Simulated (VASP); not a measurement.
Relaxed, unreconstructed slabs of HfO2 (fluorite). Level of theory: PBE GGA, VASP's PBE PAW potentials (set 64) (plane waves; VASP 6.6.1).

Slab and bulk use different k-meshes, so the surface energy is good to a few per cent at best.

**Question.** Order the faces (110) [18 atoms], (111) [15 atoms] by surface energy, lowest first.

**Answer.** (111) [15 atoms] (0.87 J/m²), (110) [18 atoms] (1.27 J/m²)

Runs of the series that failed, ran out of time, didn't relax or are held back are left out, and each face is given by its thickest slab.

The cell is a thin slab with vacuum, built from HfO2 (fluorite, the high-temperature cubic form, which is unstable at 0 K; the monoclinic form is the stable one).
